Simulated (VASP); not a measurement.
Level of theory: PBE GGA, VASP's PBE PAW potentials (set 64) (plane waves; VASP).

VASP ran on this input.

**INCAR**
```
SYSTEM=FeO
PREC=Accurate; ENCUT=520; LREAL=.FALSE.
LASPH=.TRUE.
EDIFF=1E-6; NELM=100; ALGO=Normal
LMAXMIX=4
ISMEAR=1; SIGMA=0.1
GGA=PE
MAGMOM=4.0 -4.0 2*0.0
ISPIN=2
IBRION=2; NSW=60; ISIF=3
EDIFFG=-0.02
LWAVE=.FALSE.; LCHARG=.FALSE.; LORBIT=10
```

POSCAR:
```
FeO
1
    4.5085765519     2.4860809137     2.4860809137
    2.4860809137     4.5085765519     2.4860809137
    2.4860809137     2.4860809137     4.5085765519
Fe O
2 2
Direct
  0.0000000000   0.0000000000   1.0000000000
  0.5000000000   0.5000000000   0.5000000000
  0.2500000000   0.2500000000   0.2500000000
  0.7500000000   0.7500000000   0.7500000000
```

KPOINTS:
```
K-points
0
gamma
 11 11 11
```

POTCAR, in this order: Fe O (PBE.64 set). Program: vasp_std.

### Question
What will the output report for the number of irreducible k-points (NKPTS), number of bands (NBANDS), largest plane-wave count, number of space-group operations, FFT grid (NGX, NGY, NGZ)?

### Answer

The number of irreducible k-points (NKPTS) is 146 and the number of bands (NBANDS) comes out as 18. The largest plane-wave count is 1067 and the number of space-group operations is 12. The FFT grid (NGX, NGY, NGZ) comes out as 48 × 48 × 48.

The compound is FeO in the rock salt, AFM-II order structure. It was relaxed first. The start is the result of an earlier pass.
